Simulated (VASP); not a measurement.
# LuAlAs2 (CuAu-ordered zincblende type (invented)) (P-4m2) in VASP: single point with LDA

Aim: the single point of LuAlAs2 (CuAu-ordered zincblende type (invented)) with LDA.

Program: VASP 6.6.1. These are calculated values, not measurements. Logs are shortened: lines on timing, memory, paths and dates and some standing lists are left out, and cuts for length are marked.

### Step 1. The cell of the first run

It takes space group P-4m2 (No. 115, tetragonal). The conventional cell has a = 4.112 Å, b = 4.112 Å, c = 6.145 Å, α = 90.00°, β = 90.00°, γ = 90.00°. Within 3.3 Å of Al (site symmetry -4m2) lie 4 As at 2.47 Å. Lu (site symmetry -4m2) has 4 As at 2.67 Å within 3.5 Å. As (site symmetry 2mm) has 2 Al at 2.47 Å and 2 Lu at 2.67 Å within 3.3 Å.

### Step 2. Single point, LDA

Input file INCAR:

```
PREC = Accurate
ENCUT = 520
EDIFF = 1E-7
ISMEAR = -1
SIGMA = 0.05
LREAL = False
LASPH = True
NELM = 100
ALGO = Normal
ISIF = 2
LWAVE = False
LCHARG = False
GGA = CA
NBANDS = 27
```

Input file KPOINTS:

```
Automatic mesh
0
Gamma
  8 8 6
```

Input file POSCAR:

```
LuAlAs2
1.0
    4.1115649383      0.0000000000      0.0000000000
    0.0000000000      4.1115649383      0.0000000000
    0.0000000000      0.0000000000      6.1446608388
Al Lu As
1 1 2
Direct
    0.0000000000      0.0000000000      0.0000000000
    0.5000000000      0.5000000000      0.5000000000
    0.0000000000      0.5000000000      0.2222290140
    0.5000000000      0.0000000000      0.7777709860
```

Potentials or basis: VASP PAW PBE potentials, release 64 (Al, Lu, As).

On the command line:

```
> cat potpaw_PBE.64/Al/POTCAR potpaw_PBE.64/Lu/POTCAR potpaw_PBE.64/As/POTCAR > POTCAR
> mpirun -np 1 vasp_std > vasp.out
```

OUTCAR:

```text
PREC = Accurate
   ENCUT = 520
   EDIFF = 1E-7
   ISMEAR = -1
   LREAL = False
   LASPH = True
   NELM = 100
   ISIF = 2
   GGA = CA

 ion  position               nearest neighbor table
   1  0.000  0.000  0.000-   3 2.47   4 2.47   3 2.47   4 2.47
   2  0.500  0.500  0.500-   3 2.67   4 2.67   4 2.67   3 2.67
   3  0.000  0.500  0.222-   1 2.47   1 2.47   2 2.67   2 2.67
   4  0.500  0.000  0.778-   1 2.47   1 2.47   2 2.67   2 2.67

  LATTYP: Found a simple tetragonal cell.
 ALAT       =     4.1115649383
 C/A-ratio  =     1.4944822546

  Lattice vectors:

 A1 = (   4.1115649383,   0.0000000000,   0.0000000000)
 A2 = (   0.0000000000,   4.1115649383,   0.0000000000)
 A3 = (   0.0000000000,   0.0000000000,   6.1446608388)

Analysis of symmetry for initial positions (statically):
=====================================================================
 Subroutine PRICEL returns:
 Original cell was already a primitive cell.

 Routine SETGRP: Setting up the symmetry group for a
 simple tetragonal supercell.

 Subroutine GETGRP returns: Found  8 space group operations
 (whereof  8 operations were pure point group operations)
 out of a pool of 16 trial point group operations.

The static configuration has the point symmetry D_2d.

Analysis of symmetry for dynamics (positions and initial velocities):
=====================================================================
 Subroutine PRICEL returns:
 Original cell was already a primitive cell.

 Routine SETGRP: Setting up the symmetry group for a
 simple tetragonal supercell.

 Subroutine GETGRP returns: Found  8 space group operations
 (whereof  8 operations were pure point group operations)
 out of a pool of 16 trial point group operations.

The dynamic configuration has the point symmetry D_2d.

 Subroutine INISYM returns: Found  8 space group operations
 (whereof  8 operations are pure point group operations),
 and found     1 'primitive' translations

----------------------------------------------------------------------------------------

                                     Primitive cell

  volume of cell :     103.8753

  direct lattice vectors                    reciprocal lattice vectors
     4.111564938  0.000000000  0.000000000     0.243216394  0.000000000  0.000000000
     0.000000000  4.111564938  0.000000000     0.000000000  0.243216394  0.000000000
     0.000000000  0.000000000  6.144660839     0.000000000  0.000000000  0.162742912

  length of vectors
     4.111564938  4.111564938  6.144660839     0.243216394  0.243216394  0.162742912

  position of ions in fractional coordinates (direct lattice)
     0.000000000  0.000000000  0.000000000
     0.500000000  0.500000000  0.500000000
     0.000000000  0.500000000  0.222229014
     0.500000000  0.000000000  0.777770986

  ion indices of the primitive-cell ions
   primitive index   ion index
                 1           1
                 2           2
                 3           3
                 4           4

----------------------------------------------------------------------------------------

 KPOINTS: Automatic mesh

Automatic generation of k-mesh.
 Grid dimensions read from file:
 generate k-points for:    8    8    6

 Generating k-lattice:

  Cartesian coordinates                     Fractional coordinates (reciprocal lattice)
     0.030402049  0.000000000  0.000000000     0.125000000  0.000000000  0.000000000
     0.000000000  0.030402049  0.000000000     0.000000000  0.125000000  0.000000000
     0.000000000  0.000000000  0.027123819     0.000000000  0.000000000  0.166666667

  Length of vectors
     0.030402049  0.030402049  0.027123819

  Shift w.r.t. Gamma in fractional coordinates (k-lattice)
     0.000000000  0.000000000  0.000000000

 Subroutine IBZKPT returns following result:
 ===========================================

 Found     60 irreducible k-points:

 Following reciprocal coordinates:
            Coordinates               Weight
  0.000000  0.000000  0.000000      1.000000
  0.125000  0.000000  0.000000      4.000000
  0.250000  0.000000  0.000000      4.000000
  0.375000  0.000000  0.000000      4.000000
  0.500000  0.000000  0.000000      2.000000
  0.125000  0.125000  0.000000      4.000000
[... 16 lines left out ...]
  0.375000  0.125000  0.166667     16.000000
  0.500000  0.125000  0.166667      8.000000
 [... further k-points ...]
   k-points           NKPTS =     60   k-points in BZ     NKDIM =     60   number of bands    NBANDS=     27
   number of dos      NEDOS =    301   number of ions     NIONS =      4
   total plane-waves  NPLWV =  49152
   dimension x,y,z NGX =    32 NGY =   32 NGZ =   48
   dimension x,y,z NGXF=    64 NGYF=   64 NGZF=   96
   ions per type =               1   1   2
   NGX,Y,Z   is equivalent  to a cutoff of  12.94, 12.94, 12.99 a.u.
   NGXF,Y,Z  is equivalent  to a cutoff of  25.88, 25.88, 25.97 a.u.
 SYSTEM =  unknown system
   PREC   = accura    normal or accurate (medium, high low for compatibility)
   ISTART =      0    job   : 0-new  1-cont  2-samecut
   ICHARG =      2    charge: 1-file 2-atom 10-const
   ISPIN  =      1    spin polarized calculation?
   LNONCOLLINEAR =      F non collinear calculations
   LSORBIT =      F    spin-orbit coupling
   LASPH  =      T    aspherical Exc in radial PAW
   ENCUT  =  520.0 eV  38.22 Ry    6.18 a.u.   7.64  7.64 11.42*2*pi/ulx,y,z
   NELM   =    100;   NELMIN=  2; NELMDL= -5     # of ELM steps
   EDIFF  = 0.1E-06   stopping-criterion for ELM
   LREAL  =      F    real-space projection
   EDIFFG = 0.1E-05   stopping-criterion for IOM
   NSW    =      0    number of steps for IOM
   IBRION =     -1    ionic relax: 0-MD 1-quasi-New 2-CG
   NFREE  =      0    steps in history (QN), initial steepest desc. (CG)
   ISIF   =      2    stress and relaxation
   ISYM   =      2    0-nonsym 1-usesym 2-fastsym
   POTIM  = 0.5000    time-step for ionic-motion
   TEBEG  =    0.0;   TEEND  =   0.0 temperature during run
   PSTRESS=    0.0 pullay stress
   NELECT =      38.0000    total number of electrons
   NUPDOWN=      -1.0000    fix difference up-down
   EMIN   =  10.00;   EMAX   =-10.00  energy-range for DOS
   EFERMI =   0.00;   METHOD = LEGACY
   ISMEAR =    -1;   SIGMA  =   0.05  broadening in eV -4-tet -1-fermi 0-gaus
   EFERMI_NEDOS =   21; number of points for ismear=-14 and -15
   IALGO  =     38    algorithm
   IMIX   =      4    mixing-type and parameters
     AMIX     =   0.40;   BMIX     =  1.00
     AMIX_MAG =   1.60;   BMIX_MAG =  1.00
  volume/ion in A,a.u.               =      25.97       175.25
  Fermi-wavevector in a.u.,A,eV,Ry     =   1.170843  2.212572 18.651860  1.370873
  Thomas-Fermi vector in A             =   2.307295
   LORBIT       =      0    0 simple, 1 ext, 2 COOP (PROOUT), +10 PAW based schemes
   GGA     = CA    functional components
   LHFCALC =     F    Hartree Fock is set to
   AEXX    =    0.0000 exact exchange contribution
   IVDW    =     0    specifies the selected vdW correction
   LEPSILON=     F    determine dielectric tensor
   LRPA    =     F    only Hartree local field effects (RPA)
 non-spin polarized calculation
  energy-cutoff  :      520.00
  volume of cell :      103.88
 maximum number of plane-waves:      2828
 NGX is ok and might be reduce to    32
   NGX = 15   NGY = 15   NGZ = 23

 number of electron      38.0000011 magnetization

 Free energy of the ion-electron system (eV)
  ---------------------------------------------------
  ext. energy  EPLUGINS =         0.00000000
  ---------------------------------------------------
  free energy    TOTEN  =       -22.39200150 eV

  energy without entropy =      -22.39198551  energy(sigma->0) =      -22.39199350

 E-fermi :   2.6863     XC(G=0):  -9.4815

 val. band max:        2.3241181077   @ k =   0.0000   0.0000   0.5000
 cond. band min:       2.9688464783   @ k =   0.5000   0.5000   0.0000
 fundamental gap:      0.6447283705
 Fermi energy:         2.6863051632

 k-point     1 :       0.0000    0.0000    0.0000
  band No.  band energies     occupation
      1     -53.0575      2.00000
      2     -23.9827      2.00000
      3     -23.9827      2.00000
      4     -23.8973      2.00000
      5      -8.7343      2.00000
      6      -7.1118      2.00000
[... 19 lines left out ...]
     26       8.2827      0.00000
     27       8.2831      0.00000

 k-point     2 :       0.1250    0.0000    0.0000
  band No.  band energies     occupation
      1     -53.0574      2.00000
      2     -23.9917      2.00000
      3     -23.9822      2.00000
      4     -23.8956      2.00000
      5      -8.6414      2.00000
      6      -7.1132      2.00000
[... 19 lines left out ...]
     26       8.1500      0.00000
     27       8.1932      0.00000

 k-point     3 :       0.2500    0.0000    0.0000
  band No.  band energies     occupation
      1     -53.0570      2.00000
      2     -24.0131      2.00000
      3     -23.9808      2.00000
      4     -23.8920      2.00000
      5      -8.3807      2.00000
      6      -7.1472      2.00000
[... 19 lines left out ...]
     26       7.6617      0.00000
     27       8.4079      0.00000

 k-point     4 :       0.3750    0.0000    0.0000
  band No.  band energies     occupation
      1     -53.0567      2.00000
      2     -24.0340      2.00000
      3     -23.9795      2.00000
      4     -23.8886      2.00000
      5      -8.0115      2.00000
      6      -7.2823      2.00000
[... 19 lines left out ...]
     26       8.0357      0.00000
     27       8.0609      0.00000

 k-point     5 :       0.5000    0.0000    0.0000
  band No.  band energies     occupation
      1     -53.0565      2.00000
      2     -24.0426      2.00000
      3     -23.9789      2.00000
      4     -23.8873      2.00000
      5      -7.7154      2.00000
      6      -7.4797      2.00000
[... 19 lines left out ...]
     26       7.8937      0.00000
     27       8.7788      0.00000

 k-point     6 :       0.1250    0.1250    0.0000
  band No.  band energies     occupation
      1     -53.0572      2.00000
      2     -23.9912      2.00000
      3     -23.9911      2.00000
      4     -23.8940      2.00000
      5      -8.5500      2.00000
      6      -7.1100      2.00000
[... 444 lines left out ...]
      1     -53.0572      2.00000
      2     -23.9911      2.00000
      3     -23.9911      2.00000
      4     -23.8941      2.00000
      5      -8.4872      2.00000
      6      -7.2113      2.00000
[... 19 lines left out ...]
     26       7.5614      0.00000
     27       8.1915      0.00000

 k-point    22 :       0.2500    0.1250    0.1667
  band No.  band energies     occupation
      1     -53.0569      2.00000
      2     -24.0124      2.00000
      3     -23.9897      2.00000
      4     -23.8905      2.00000
      5      -8.2415      2.00000
      6      -7.2033      2.00000
[... 19 lines left out ...]
     26       7.5599      0.00000
     27       8.5445      0.00000

 k-point    23 :       0.3750    0.1250    0.1667
  band No.  band energies     occupation
      1     -53.0565      2.00000
      2     -24.0333      2.00000
      3     -23.9883      2.00000
      4     -23.8871      2.00000
      5      -7.9011      2.00000
      6      -7.2768      2.00000
[... 19 lines left out ...]
     26       7.8578      0.00000
     27       8.6663      0.00000

 k-point    24 :       0.5000    0.1250    0.1667
  band No.  band energies     occupation
      1     -53.0564      2.00000
      2     -24.0419      2.00000
      3     -23.9878      2.00000
      4     -23.8858      2.00000
      5      -7.6445      2.00000
      6      -7.4190      2.00000
[... 19 lines left out ...]
     26       8.0597      0.00000
     27       8.5174      0.00000

 [... further k-points ...]
[... 5 lines left out ...]
  --------------------------------------------------------------------------------------
  -------------------------------------------------------------------------------------
  Total        0.3510706      0.3510706      0.4072150      0.0000000      0.0000000      0.0000000
  in kB        5.4149291      5.4149291      6.2809042      0.0000000      0.0000000      0.0000000
  external PRESSURE =       5.7035875 kB  Pullay stress =       0.0000000 kB

 VOLUME and BASIS-vectors are now :
 -----------------------------------------------------------------------------
  energy-cutoff  :      520.00
  volume of cell :      103.88
      direct lattice vectors                 reciprocal lattice vectors
     4.111564938  0.000000000  0.000000000     0.243216394  0.000000000  0.000000000
     0.000000000  4.111564938  0.000000000     0.000000000  0.243216394  0.000000000
     0.000000000  0.000000000  6.144660839     0.000000000  0.000000000  0.162742912

 POSITION                                       TOTAL-FORCE (eV/Angst)
 -----------------------------------------------------------------------------------
      0.00000      0.00000      0.00000         0.000000      0.000000      0.000000
      2.05578      2.05578      3.07233         0.000000     -0.000000      0.000000
      0.00000      2.05578      1.36552         0.000000      0.000000     -0.008798
      2.05578      0.00000      4.77914        -0.000000      0.000000      0.008798
 -----------------------------------------------------------------------------------
    total drift:                                0.000000      0.000000     -0.000000

  FREE ENERGIE OF THE ION-ELECTRON SYSTEM (eV)
  ---------------------------------------------------
  free  energy   TOTEN  =       -22.3920015013 eV

  energy  without entropy=      -22.3919855066  energy(sigma->0) =      -22.39199350
```

Run time: 1.8 min. Hardware: 1 thread of Intel Xeon Platinum 8259CL at 2.50GHz (Skylake/Cascade Lake), shared host; peak memory 0.31 GiB.

What came out:

```yaml
Free_energy: -22.3920 eV
Pressure: 0.6 GPa
Largest_force: 0.009 eV/Å
Band_gap_on_the_k_mesh: 0.64 eV (least direct gap 0.89 eV)
```

Forces in eV/Å, atoms in the order of the input:
```
Al   0.000  0.000  0.000
Lu   0.000  0.000  0.000
As   0.000  0.000 -0.009
As   0.000  0.000  0.009
```

Caveat: the PAW data sets were made with another functional, which shifts forces and pressure a little; spin-orbit coupling is left out, which moves the levels of the heavy elements. A k mesh can miss the band edges.
